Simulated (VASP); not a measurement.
Calculation: vdW-DF2, VASP's PBE PAW potentials (set 64) (plane waves; VASP 6.6.1).

VASP ran on this input.

### KPOINTS
```
Regular mesh
0
G
 7 7 7
0 0 0
```

**INCAR**
```
# general
SYSTEM   = HgSe
PREC     = Accurate
ENCUT    = 520
LREAL    = .False.
LASPH    = .True.

# electronic loop
EDIFF    = 1E-6
NELM     = 100
ALGO     = Normal
LMAXMIX  = 6

# smearing
ISMEAR   = 0
SIGMA    = 0.05

# functional
GGA      = ML
LUSE_VDW = .True.
AGGAC    = 0.0
ZAB_VDW  = -1.8867

# ions
IBRION   = 2
NSW      = 60
ISIF     = 3
EDIFFG   = -0.01

# output
LWAVE    = .False.
LCHARG   = .False.
```

### POSCAR
```
HgSe
1
    0.0000000000     3.0400000000     3.0400000000
    3.0400000000     0.0000000000     3.0400000000
    3.0400000000     3.0400000000     0.0000000000
Hg Se
1 1
Direct
  0.0000000000   0.0000000000   0.0000000000
  0.2500000000   0.2500000000   0.2500000000
```

POTCAR, in this order: Hg Se (PBE.64 set). Program: vasp_std.

Output

OUTCAR:
```
 ion  position               nearest neighbor table
   1  0.000  0.000  0.000-   2 2.63   2 2.63   2 2.63   2 2.63
   2  0.250  0.250  0.250-   1 2.63   1 2.63   1 2.63   1 2.63
  LATTYP: Found a face centered cubic cell.
 ALAT       =     6.0800000000
 Subroutine PRICEL returns:
 Original cell was already a primitive cell.
 Subroutine GETGRP returns: Found 24 space group operations
The static configuration has the point symmetry T_d .
The dynamic configuration has the point symmetry T_d .
 Subroutine INISYM returns: Found 24 space group operations
 Subroutine IBZKPT returns following result:
 Found     20 irreducible k-points:

 Following reciprocal coordinates:
            Coordinates               Weight
  0.000000  0.000000  0.000000      1.000000
  0.142857  0.000000  0.000000      8.000000
  0.285714  0.000000  0.000000      8.000000
  0.428571  0.000000  0.000000      8.000000
  0.142857  0.142857  0.000000      6.000000
  0.285714  0.142857  0.000000     24.000000
  0.428571  0.142857  0.000000     24.000000
 -0.428571  0.142857  0.000000     24.000000
 -0.285714  0.142857  0.000000     24.000000
...
```

OSZICAR:
```
       N       E                     dE             d eps       ncg     rms          rms(c)
DAV:   1     0.115379551916E+03    0.11538E+03   -0.88408E+03   528   0.125E+03
DAV:   2     0.532249602458E+01   -0.11006E+03   -0.10454E+03   575   0.277E+02
DAV:   3     0.584302499958E+00   -0.47382E+01   -0.47144E+01   605   0.590E+01
DAV:   4     0.556678620150E+00   -0.27624E-01   -0.27615E-01   555   0.456E+00
DAV:   5     0.556518575215E+00   -0.16004E-03   -0.16004E-03   615   0.332E-01    0.773E+00
DAV:   6     0.958975292340E+00    0.40246E+00   -0.87570E-01   755   0.143E+01    0.590E+00
DAV:   7     0.964453209336E+00    0.54779E-02   -0.17388E-01   540   0.342E+00    0.286E+00
DAV:   8     0.964398291674E+00   -0.54918E-04   -0.19280E-02   535   0.203E+00    0.220E-01
DAV:   9     0.964689084197E+00    0.29079E-03   -0.29426E-03   630   0.888E-01    0.924E-02
DAV:  10     0.964667932511E+00   -0.21152E-04   -0.25550E-04   555   0.222E-01    0.355E-02
DAV:  11     0.964658293473E+00   -0.96390E-05   -0.29036E-05   555   0.573E-02    0.149E-02
DAV:  12     0.964655080208E+00   -0.32133E-05   -0.66832E-06   565   0.270E-02    0.261E-03
DAV:  13     0.964655012720E+00   -0.67487E-07   -0.49952E-07   285   0.805E-03
   1 F= 0.96465501E+00 E0= 0.96476745E+00  d E =0.964655E+00
       N       E                     dE             d eps       ncg     rms          rms(c)
DAV:   1    -0.835360696317E+01   -0.93183E+01   -0.21700E+02   525   0.189E+02    0.471E+01
DAV:   2    -0.866325167190E+00    0.74873E+01   -0.17761E+01   520   0.597E+01    0.159E+01
DAV:   3     0.265650989339E+00    0.11320E+01   -0.18107E+00   540   0.134E+01    0.150E+01
DAV:   4     0.643208797352E+00    0.37756E+00   -0.73536E-01   555   0.773E+00    0.502E+00
DAV:   5     0.661616418590E+00    0.18408E-01   -0.33888E-02   535   0.171E+00    0.245E-01
DAV:   6     0.661642765225E+00    0.26347E-04   -0.12933E-03   600   0.273E-01    0.144E-01
DAV:   7     0.661668278072E+00    0.25513E-04   -0.12744E-04   520   0.968E-02    0.718E-02
DAV:   8     0.661669152102E+00    0.87403E-06   -0.12274E-05   605   0.364E-02    0.879E-03
DAV:   9     0.661669045649E+00   -0.10645E-06   -0.47213E-07   370   0.799E-03
   2 F= 0.66166905E+00 E0= 0.66178206E+00  d E =-.302986E+00
       N       E                     dE             d eps       ncg     rms          rms(c)
DAV:   1    -0.504110164088E-01   -0.71208E+00   -0.14120E+01   535   0.430E+01    0.514E+00
DAV:   2     0.583734963561E+00    0.63415E+00   -0.17779E+00   545   0.192E+01    0.150E+00
DAV:   3     0.632983125625E+00    0.49248E-01   -0.21765E-01   520   0.404E+00    0.140E+00
DAV:   4     0.636751983582E+00    0.37689E-02   -0.84990E-03   535   0.102E+00    0.272E-01
DAV:   5     0.637238350368E+00    0.48637E-03   -0.12883E-03   565   0.487E-01    0.155E-01
DAV:   6     0.637239048274E+00    0.69791E-06   -0.25921E-04   520   0.170E-01    0.244E-02
DAV:   7     0.637237794565E+00   -0.12537E-05   -0.10621E-05   605   0.411E-02    0.193E-02
DAV:   8     0.637237808517E+00    0.13952E-07   -0.21171E-06   407   0.183E-02
   3 F= 0.63723781E+00 E0= 0.63735033E+00  d E =-.327417E+00
       N       E                     dE             d eps       ncg     rms          rms(c)
DAV:   1     0.634935163971E+00   -0.23026E-02   -0.47678E-02   535   0.259E+00    0.346E-01
DAV:   2     0.636941522164E+00    0.20064E-02   -0.50836E-03   530   0.967E-01    0.110E-01
DAV:   3     0.637150209207E+00    0.20869E-03   -0.67339E-04   540   0.250E-01    0.108E-01
DAV:   4     0.637176689296E+00    0.26480E-04   -0.32704E-05   525   0.577E-02    0.138E-02
DAV:   5     0.637180334243E+00    0.36449E-05   -0.12110E-05   560   0.461E-02    0.474E-03
DAV:   6     0.637180560757E+00    0.22651E-06   -0.15639E-06   260   0.170E-02
   4 F= 0.63718056E+00 E0= 0.63729309E+00  d E =-.327474E+00
```

File OUTCAR:
```
------------------------ aborting loop because EDIFF is reached ----------------------------------------
  FORCE on cell =-STRESS in cart. coord.  units (eV):
  Direction    XX          YY          ZZ          XY          YZ          ZX
  --------------------------------------------------------------------------------------
  Total       -0.0085783     -0.0085783     -0.0085783     -0.0000000      0.0000000     -0.0000000
  in kB       -0.2010777     -0.2010777     -0.2010777     -0.0000000      0.0000000     -0.0000000
  external PRESSURE =      -0.2010777 kB  Pullay stress =       0.0000000 kB
  volume of cell :       68.35
      direct lattice vectors                 reciprocal lattice vectors
     0.000000000  3.245187594  3.245187594    -0.154074298  0.154074298  0.154074298
     3.245187594  0.000000000  3.245187594     0.154074298 -0.154074298  0.154074298
     3.245187594  3.245187594  0.000000000     0.154074298  0.154074298 -0.154074298
  FREE ENERGIE OF THE ION-ELECTRON SYSTEM (eV)
  ---------------------------------------------------
  free  energy   TOTEN  =         0.6371805608 eV

  energy  without entropy=        0.6374056244  energy(sigma->0) =        0.63729309

 reached required accuracy - stopping structural energy minimisation
```
(Selected blocks of OUTCAR.)

File CONTCAR:
```
HgSe
   1.00000000000000
     0.0000000000000000    3.2451875935752725    3.2451875935752725
     3.2451875935752725    0.0000000000000000    3.2451875935752725
     3.2451875935752725    3.2451875935752725    0.0000000000000000
  Hg              Se
     1     1
Direct
     1.0000000000000000    0.0000000000000000    0.0000000000000000
     0.2500000000000000    0.2500000000000000    0.2500000000000000
```

Energy and stress use the plane-wave basis of the starting cell.

The compound is HgSe in the zinc blende structure. This run relaxes it. Symmetry was kept, so distortions that lower it aren't found.
